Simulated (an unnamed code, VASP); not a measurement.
# W4N in two plane-wave programs

One calculation is typed for both programs; each brings its own data sets. How far apart do they land? Of the first pair: The structure shown is the start of the unnamed-code relaxation below; VASP solves that cell, so the two are compared at the walk's first step.

Main program and level: unnamed code; plane waves, with VASP 6.6.1 beside it; PBE.

### Step 1. Starting point

The cell holds 5 atoms: 4 W and 1 N. Its edges and angles: a = 3.184 Å, b = 2.758 Å, c = 23.164 Å, α = 90.0°, β = 90.0°, γ = 54.7°. It derives from W. Vacuum lies along c.

### Step 2. The unnamed code: relaxation, PBE

The unnamed code runs on its PAW soft_1 files.

The two programs are compared at the cell with which this relaxation starts, whose forces are those of its first step.

input.yaml

```yaml
crystal:
  lattice:
    - [3.1843584701, 0.0, 0.0]
    - [1.5921792351, 2.2516829784, 0.0]
    - [0.0, 0.0, 23.1635960934]
  atoms:
    - { symbol: W, position: [0.5, 0.0, 0.32525] }
    - { symbol: W, position: [0.0, 0.0, 0.422458] }
    - { symbol: W, position: [0.5, 0.0, 0.519666] }
    - { symbol: W, position: [0.0, 0.0, 0.616874] }
    - { symbol: "N", position: [0.375, 0.25, 0.67475] }
  periodic: [true, true, false]
kpoints:
  mp_grid: { grid: [12, 12, 1] }
hamiltonian:
  xc: pbe
  pseudopotentials: { kind: paw, paw: { folder: soft_1 } }
scf:
  occupations: { method: methfessel_paxton, width: 0.15 }
output:
  forces: true
  eigenvalues: true
relax:
  adjacent_minimum: "off"
  f_tol: 0.003
  max_steps: 120
  constraints: [{ sites: [0, 1] }]
```

Command:

```console
dft run input.yaml --threads 8 --pin off --max-ram 20480MiB --backend cpu --events-out ev --progress --plain --runs-dir out
```

Numbers of over 12 decimals in the logs are rounded to 6 here.

Output:

```text
Warning: crystal.periodic: the lattice vector that does not repeat stood 0.000° off the slab's normal, 23.164 Å along it as the deck builds it. The run solves the slab on a vector along the normal, 39.991 Å long, with every atom where it was (on the deck's vector they left 15.07 Å outside them, and the widest stretch free of ions among them is 2.25 Å). A fractional position that the run reports is one of the run's ce [...]
The last accepted step is kept in <dir> (removed where the run ends without a failure and the disk answers)
crystal.periodic: the lattice vector that does not repeat stood 0.000° off the slab's normal, 23.164 Å along it as the deck builds it. The run solves the slab on a vector along the normal, 39.991 Å long, with every atom where it was (on the deck's vector they left 15.07 Å outside them, and the widest stretch free of ions among them is 2.25 Å). A fractional position that the run reports is one of the run's cell, which [...]
Engine: dft, aarch64-unknown-linux-gnu
Pseudopotentials: kind: paw
Pseudopotential: W, paw, valence charge 14, recommended cutoff 420 eV (normal), soft_1/W.paw
Pseudopotential: N, paw, valence charge 5, recommended cutoff 420 eV (normal), soft_1/N.paw
Functional definition: PBE
  parameter kappa = 0.804
  parameter beta = 0.066725
  exchange = pbe_x(kappa = kappa, mu = beta*pi^2/3)
  correlation = pbe_c(beta = beta)
Crystal: 5 atoms, lattice volume = 286.745 Å³
Basis set: ecut = 420 eV, 5687 PW (Γ), exchange–correlation on 48×40×540 points (8 copies of the dense FFT grid, shifted against one another)
Bands: 37, of which v1, the nominal top of the filled ones, is band 31 counted from 1 (30 counted from 0)
Symmetry: 2 space group operations
Space group: Cm (ITA 8), of the structure as read, at distance tolerance 6.6e-5 Å
k-points: 43 of 144 (time reversal used)
Non-local potential: W, projectors of the file, l = 0: 3, l = 1: 2, l = 2: 2, l = 3: 1
Non-local potential: N, projectors of the file, l = 0: 2, l = 1: 2, l = 2: 1
PAW form: soft (Blöchl's): semilocal exchange-correlation on the pseudo side does not see the compensation charge
PAW one-centre angular grid: W, 590 points (default); XC on 64 Gauss nodes
PAW one-centre angular grid: N, 110 points (default); XC on 64 Gauss nodes
Initial density: superposition of atomic densities (neutral atoms: chi_scale 0, normalization atom)
Initial wavefunctions: pseudopotential atomic-orbital guess
Functional: x = pbe(κ = 0.804, μ = 0.219515), c = pbe(β = 0.066725)
SCF iter   1: F=—  HF=-41927.888104 eV  |F-HF|=—  |Δ(HF+E_count)|=         —  Δρ=5.60e-2  dr2=7.03e1  ethr=3.10e-3  ⟨swp⟩=11.9  Hψ=11282  notcnv=0
[...]
SCF iter   7: F=—  HF=-41925.654522 eV  |F-HF|=—  |Δ(HF+E_count)|=   5.94e-5  S|Δr|=    0.00e0  Δρ=1.49e-5  dr2=9.79e-7  ethr=5.12e-8  ⟨swp⟩=3.4  Hψ=3425  notcnv=0  defer=52
SCF iter   8: F=—  HF=-41925.654524 eV  |F-HF|=—  |Δ(HF+E_count)|=   2.14e-6  S|Δr|=    0.00e0  Δρ=6.94e-6  dr2=2.47e-7  ethr=1.60e-9  ⟨swp⟩=3.8  Hψ=3832  notcnv=0  defer=52
SCF iter   9: F=-41925.654524 eV  HF=-41925.654524 eV  |F-HF|=1.83e-8  |Δ(HF+E_count)|=   6.43e-8  S|Δr|=    0.00e0  Δρ=1.70e-6  dr2=1.96e-8  ethr=1.64e-10  ⟨swp⟩=19.5  Hψ=10822  notcnv=0
SCF 4 converged in 9 iterations: F = -41925.654524 eV  dr2 = 1.96e-8
relax step   4: F+E_penalty+E_count = -41925.65452421 eV  Δ(F+E_penalty+E_count) = -9.200e-3 eV  max|allowed force component| = 8.662e-2 eV/Å  Δτ_max = 0.0583 Å  (9 SCF iters, dr2 threshold 1.00e-7 eV, accepted)
[...]
relax step   5: F+E_penalty+E_count = -41925.65458038 eV  Δ(F+E_penalty+E_count) = -5.617e-5 eV  max|allowed force component| = 7.408e-2 eV/Å  Δτ_max = 0.0205 Å  (5 SCF iters, dr2 threshold 4.69e-7 eV, accepted)
[...]
relax step   6: F+E_penalty+E_count = -41925.65540898 eV  Δ(F+E_penalty+E_count) = -8.286e-4 eV  max|allowed force component| = 3.114e-3 eV/Å  Δτ_max = 0.0141 Å  (6 SCF iters, dr2 threshold 3.43e-7 eV, accepted)
[...]
relax step   7: F+E_penalty+E_count = -41925.65540904 eV  Δ(F+E_penalty+E_count) = -5.584e-8 eV  max|allowed force component| = 3.233e-3 eV/Å  Δτ_max = 0.0000 Å  (3 SCF iters, accepted)
[...]
relax step   8: F+E_penalty+E_count = -41925.65540968 eV  Δ(F+E_penalty+E_count) = -6.370e-7 eV  max|allowed force component| = 2.046e-4 eV/Å  Δτ_max = 0.0006 Å  (5 SCF iters, accepted)
SCF converged after 5 iterations
Stability not checked: this state was not tested for a lower state beside it, because cold or Methfessel-Paxton smearing, or corrected tetrahedra, fill the levels in a way that the test cannot read (fill_not_monotonic; see scf.lower_state_search)
Free energy (F): -41925.655410 eV
Harris-Foulkes:  -41925.655410 eV  (|F-HF|=1.40e-8)
Internal energy: -41925.659452 eV  (E = F + TS)
E sigma→0 (E₀):  -41925.656420 eV
Entropy (-TS):   0.004043 eV (0.809 meV/atom)
Fermi energy:    -5.663546 eV
--- Per-component energies (eV) ---
  E_band       = -1972.326524
  E_kinetic    = 1809.053909
  E_local      = -322418.214743  (includes V_loc(G=0)·N_el)
  E_nonlocal   = -65.309212
  E_hartree    = 160183.676046
  E_xc         = -1126.669257
  E_vxc        = -995.837590  (∫ρ·V_xc dr)
  E_paw        = -34438.789473  (= ΣΔE_a)
  E_vpaw       = -669.383255  (= ΣTr[D̂ρ^β])
  E_aug_tail   = 0.001453  (compensation charges beyond the density's cutoff)
  E_ewald      = 154130.591825
  E_smearing   = 0.004043  (= −TS)
  E_closure    = 0.000000  (closes the sum)
  Σ components = -41925.655410   (vs F -41925.655410, Δ=0.00e0)
--- Forces (eV/Å), atoms counted from 1 ---
  atom   1  W     -0.00000000    -0.00019194     0.70393264
  atom   2  W      0.00000000     0.00009410    -0.70412151
  atom   3  W      0.00000000     0.00012385     0.00020456
  atom   4  W      0.00000000     0.00012112    -0.00015135
  atom   5  N     -0.00000000    -0.00014679     0.00013772
  max |Σ_I F_I| component: 2.05e-6 eV/Å
--- Band table (eV; the first three rows and the last of 43) ---
  k-point 0: bands = [... 27 lower, -6.9738, -6.8369, -6.6925, -5.7704, -5.4749, -4.5758, -3.8318, -3.7568, ... 2 higher]
  k-point 1: bands = [... 27 lower, -6.9751, -6.8024, -6.6289, -6.0424, -5.8511, -4.9170, -4.4982, -4.1668, ... 2 higher]
  k-point 2: bands = [... 27 lower, -6.8914, -6.8606, -6.7185, -5.9583, -5.8945, -5.6341, -5.2339, -5.0854, ... 2 higher]
  k-point 42: bands = [... 27 lower, -7.3914, -7.1824, -6.6603, -6.4476, -5.4597, -4.4233, -3.9840, -3.5401, ... 2 higher]
--- Relaxed structure (8 steps of the walk, 7 accepted, 0 SCFs on fresh bases) ---
  F+E_penalty+E_count = -41925.65540968 eV   max|allowed force component| = 2.046e-4 eV/Å
  cell:  # Å, volume = 286.7446 Å³
    - [3.1843584701, -3.535522752937457e-11, 0.0]
    - [1.592179235075, 2.251683, 0.0]
    - [0.0, 0.0, 39.991354]
  atoms:
    - { symbol: W, position: [0.500000, 0, 0.188390] }
    - { symbol: W, position: [0.0, 0.0, 0.244694] }
    - { symbol: W, position: [0.502060, -0.00411987, 0.301036] }
    - { symbol: W, position: [0.011546, -0.023093, 0.358889] }
    - { symbol: N, position: [0.389553, 0.220893, 0.385026] }
```

Wall time 91 s (8 threads of Arm Neoverse N1, shared host); peak memory 0.97 GiB.

Reading the cycles: dr2 is the Hartree energy of the density residual (eV), the measure of convergence; HF is the Harris–Foulkes estimate of the energy, which meets the free energy F at convergence.

### Step 3. VASP: single point, PBE, start cell, pair 1

The same cell, functional, mesh and smearing now go to VASP, with its own data sets.

Lines of VASP's logs that name or quote its potential files are left out.

INCAR

```
SYSTEM = W4N
PREC = Accurate
ENCUT = 520
EDIFF = 1E-06
NELM = 120
ISMEAR = 1
SIGMA = 0.15
LREAL = .FALSE.
ALGO = Normal
GGA = PE
NBANDS = 20
LASPH = .TRUE.
LORBIT = 11
LWAVE = .FALSE.
LCHARG = .FALSE.
ISIF = 2
LDIPOL = .TRUE.
IDIPOL = 3
DIPOL = 0.5 0.5 0.515
LVHAR = .TRUE.
GGA_COMPAT = .FALSE.
NELMDL = -8
KPAR = 2
```

POSCAR

```
W4N
1.0
    3.1843584701      0.0000000000      0.0000000000
    1.5921792351      2.2516829784      0.0000000000
    0.0000000000      0.0000000000     23.1635960934
W N
4 1
Direct
    0.4999999262      0.0000000000      0.3252500160
    0.9999999262      0.0000000000      0.4224579793
    0.4999999262      0.0000000000      0.5196659859
    0.9999999262      0.0000000000      0.6168739924
    0.3749998695      0.2500001134      0.6747499800
```

KPOINTS

```
Automatic mesh
0
Gamma
12 12 1
0 0 0
```

Potentials, in the order of the species: W and N (PBE family, release 64).

Command:

```console
mpirun -np 2 vasp_std
```

Output:

```text
[banner, memory and clock lines left out]
running    2 mpi-ranks, on    1 nodes
 distrk:  each k-point on    1 cores,    2 groups
 distr:  one band on    1 cores,    1 groups

 POSCAR found type information on POSCAR W N
 POSCAR found :  2 types and       5 ions
 LDA part: xc-table for (Slater+PW92), standard interpolation
 POSCAR, INCAR and KPOINTS ok, starting setup
 FFT: planning ... GRIDC
 FFT: planning ... GRID_SOFT
 FFT: planning ... GRID
 WAVECAR not read
 entering main loop
       N       E                     dE             d eps       ncg     rms          rms(c)
DAV:   1     0.159521360679E+03    0.15952E+03   -0.11501E+04  1720   0.116E+03
DAV:   2    -0.440818049647E+02   -0.20360E+03   -0.19490E+03  2528   0.279E+02
DAV:   3    -0.626422813210E+02   -0.18560E+02   -0.17867E+02  2132   0.799E+01
DAV:   4    -0.636335418447E+02   -0.99126E+00   -0.98320E+00  2860   0.176E+01
DAV:   5    -0.636522584691E+02   -0.18717E-01   -0.18673E-01  2548   0.228E+00
DAV:   6    -0.636529274083E+02   -0.66894E-03   -0.66849E-03  2984   0.354E-01
DAV:   7    -0.636529404887E+02   -0.13080E-04   -0.13076E-04  2500   0.434E-02
DAV:   8    -0.636529413545E+02   -0.86581E-06   -0.86551E-06  2584   0.732E-03    0.419E+01
DAV:   9    -0.120327490931E+03   -0.56675E+02   -0.49472E+02  3360   0.892E+01    0.355E+01
DAV:  10    -0.139938624373E+03   -0.19611E+02   -0.21149E+03  3272   0.131E+02    0.532E+01
DAV:  11    -0.841024000464E+02    0.55836E+02   -0.25456E+02  2540   0.992E+01    0.242E+01
DAV:  12    -0.596672615867E+02    0.24435E+02   -0.20342E+02  2860   0.447E+01    0.145E+01
DAV:  13    -0.591664093780E+02    0.50085E+00   -0.35319E+01  2516   0.321E+01    0.891E+00
DAV:  14    -0.583974971414E+02    0.76891E+00   -0.38286E+00  2776   0.112E+01    0.624E+00
[...]
DAV:  38    -0.576714203794E+02   -0.11192E-04   -0.10790E-05  2016   0.177E-02    0.133E-02
DAV:  39    -0.576714339645E+02   -0.13585E-04   -0.55256E-06  2304   0.111E-02    0.873E-03
DAV:  40    -0.576714371732E+02   -0.32087E-05   -0.17521E-06  1336   0.783E-03    0.662E-03
DAV:  41    -0.576714394023E+02   -0.22291E-05   -0.68317E-07  1200   0.564E-03    0.421E-03
DAV:  42    -0.576714428235E+02   -0.34212E-05   -0.98571E-07  1348   0.567E-03    0.515E-03
DAV:  43    -0.576714443278E+02   -0.15044E-05   -0.58248E-07  1164   0.502E-03    0.363E-03
DAV:  44    -0.576714456274E+02   -0.12996E-05   -0.22224E-07  1144   0.295E-03    0.318E-03
DAV:  45    -0.576714459209E+02   -0.29352E-06   -0.10638E-07  1092   0.186E-03
   1 F= -.57671446E+02 E0= -.57672101E+02  d E =0.196557E-02
```

OUTCAR, selected parts (step 3):

```text
ion  position               nearest neighbor table
   1  0.500  0.000  0.325-   2 2.76   2 2.76   2 3.18   2 3.18
   2  1.000  0.000  0.422-   1 2.76   1 2.76   3 2.76   3 2.76   1 3.18   1 3.18   3 3.18   3 3.18

  LATTYP: Found a base centered orthorhombic cell.
 ALAT       =     3.1843584701
 B/A-ratio  =     1.4142145110
 C/A-ratio  =     7.2741798108

 Subroutine GETGRP returns: Found  2 space group operations
 (whereof  2 operations were pure point group operations)

The static configuration has the point symmetry C_1h.

 Found     43 irreducible k-points:

   k-points           NKPTS =     43   k-points in BZ     NKDIM =     43   number of bands    NBANDS=     20

   dimension x,y,z NGX =    24 NGY =   24 NGZ =  180
   dimension x,y,z NGXF=    48 NGYF=   48 NGZF=  360

   ENCUT  =  520.0 eV  38.22 Ry    6.18 a.u.   5.92  5.13 43.07*2*pi/ulx,y,z

   NELECT =      29.0000    total number of electrons

 k-points in reciprocal lattice and weights: Automatic mesh
   0.00000000  0.00000000  0.00000000       0.007
   0.08333333 -0.00000000  0.00000000       0.028
   0.16666667  0.00000000  0.00000000       0.028
   0.25000000  0.00000000  0.00000000       0.028
   0.33333333  0.00000000  0.00000000       0.028
   0.41666667 -0.00000000  0.00000000       0.028
   0.50000000  0.00000000  0.00000000       0.014
   0.00000000  0.08333333  0.00000000       0.014
   0.16666667  0.08333333  0.00000000       0.014
[...]
-0.08333333  0.41666667  0.00000000       0.028
   0.00000000  0.50000000  0.00000000       0.007

 dipolmoment           0.000000      0.000000      0.101674 electrons x Angstroem

 average (electrostatic) potential at core
       1 -46.1379       2 -46.2122       3 -45.9735       4 -46.1786       5 -68.7339

 E-fermi :  -0.4751

 k-point     1 :       0.0000    0.0000    0.0000
  band No.  band energies     occupation
    ...
     10      -1.8770      2.00000
     11      -1.7414      2.00000
     12      -1.6721      2.00000
     13      -1.2265      2.00000
     14      -1.1808      2.00000
     15      -0.3933      0.21229
     16      -0.2083     -0.03054
     17       0.0827     -0.00000
     18       1.3626     -0.00000
     19       1.3815     -0.00000
    ...

 k-point     2 :       0.0833   -0.0000    0.0000
  band No.  band energies     occupation
    ...
     11      -1.9023      2.00000
     12      -1.6608      2.00000
     13      -1.4295      2.00000
     14      -1.0552      2.00000
     15      -0.5602      1.80997
     16      -0.1724     -0.01510
     17       0.1248     -0.00000
     18       1.2434     -0.00000
     19       1.3352     -0.00000
     20       1.4893     -0.00000

 k-point     3 :       0.1667    0.0000    0.0000
  band No.  band energies     occupation
    ...
     11      -2.1207      2.00000
     12      -1.9006      2.00000
     13      -1.4613      2.00000
     14      -1.3343      2.00000
     15      -0.5438      1.69249
     16      -0.1072     -0.00285
     17       0.4489     -0.00000
     18       1.1365     -0.00000
     19       1.2020     -0.00000
     20       1.3901     -0.00000

  Total       -6.2519446     -1.1053649     -7.8738367     -0.0000000      0.5780099      0.0000000
  in kB      -60.3101656    -10.6630405    -75.9559508     -0.0000000      5.5758447      0.0000000
  external PRESSURE =     -48.9763856 kB  Pullay stress =       0.0000000 kB

  energy-cutoff  :      520.00
  volume of cell :      166.09
      direct lattice vectors                 reciprocal lattice vectors
     3.184358470  0.000000000  0.000000000     0.314034996 -0.222056126  0.000000000
     1.592179235  2.251682978  0.000000000     0.000000000  0.444112253  0.000000000
     0.000000000  0.000000000 23.163596093     0.000000000  0.000000000  0.043171190

 POSITION                                       TOTAL-FORCE (eV/Angst)
 -----------------------------------------------------------------------------------
      1.59218      0.00000      7.53396        -0.000000     -0.002273      0.808066
      3.18436      0.00000      9.78565         0.000000      0.027668     -0.637734
      1.59218      0.00000     12.03733         0.000000      0.010067     -0.221377
      3.18436      0.00000     14.28902        -0.000000     -0.565186      4.334563
      1.59218      0.56292     15.62964         0.000000      0.529723     -4.283517
 -----------------------------------------------------------------------------------
    total drift:                                0.000162     -0.000184     -0.000358

  FREE ENERGIE OF THE ION-ELECTRON SYSTEM (eV)
  ---------------------------------------------------
  free  energy   TOTEN  =       -57.6714459209 eV

  energy  without entropy=      -57.6734114956  energy(sigma->0) =      -57.67210111

 vacuum level on the upper side and lower side of the slab         7.004         4.438

 total charge
# of ion       s       p       d       tot
------------------------------------------
    1        0.666   0.511   4.006   5.183
    2        0.668   0.691   4.113   5.473
    3        0.673   0.691   4.143   5.507
    4        0.644   0.755   4.151   5.550
    5        1.319   2.208   0.000   3.527
--------------------------------------------------
tot          3.969   4.856  16.414  25.239

[... 3 further parts left out ...]
```

This run has no spin polarisation, so a moment on W, if there is one, isn't seen. Its electron count is odd, so without a moment it is a metal by construction.

### Step 4. Comparison

Known differences besides the potentials themselves: the unnamed code cuts the interaction across the vacuum, VASP repeats the sheet with a dipole correction (LDIPOL); the data sets hold 61 valence electrons in the unnamed code (on its PAW soft_1 files) and 29 in VASP; the cutoff is 420 eV in the unnamed code and 520 eV in VASP. Total energies have different zeros and are not compared.

Forces (eV/Å; atoms numbered as in POSCAR):

```csv
atom,"unnamed code x, y, z","VASP x, y, z"
W1,"0.000, -0.002, 0.634","0.000, -0.002, 0.808"
W2,"0.000, 0.028, -0.614","0.000, 0.028, -0.638"
W3,"0.000, 0.010, -0.222","0.000, 0.010, -0.221"
W4,"0.000, -0.574, 4.532","0.000, -0.565, 4.335"
N5,"0.000, 0.538, -4.330","0.000, 0.530, -4.284"
```

The forces differ by 69 meV/Å r.m.s., which is 4.3 % of the r.m.s. force of 1.609 eV/Å (both taken over all components). Where the cell holds vacuum, a pressure given here is an average over it and none of the material.

### Step 5. What the set-up changes

Further runs change the set-up of one program: the unnamed code's method, potentials or start, or VASP's data sets, cutoff or form of LDA. The table gives that difference for each run.

```csv
run,r.m.s. force difference (meV/Å)
as above,69
VASP with the data sets W_sv and N,28
```

### Step 6. The unnamed code: relaxation, PBE

This run makes the geometry at which the two programs are then compared.

The structure compared here is the end of the unnamed-code relaxation.

This is the run of step 2 again, met here at its other cell.

(Continued in part 2 of 2.)

[Lines on the potential files, build, host, timing and source positions are cut from VASP's logs without a mark.]

[Logs are printed without paths, hosts, clocks, repeated set-up lines and the standing remarks that a program may print on its own settings, such as how far it seeks lower states.]

[Hosts, paths, dates, database ids (printed as entryN), source tags and the programs' standing remarks are cut or masked in the printed files.]

[VASP runs that did not converge can be left out without a line of their own.]
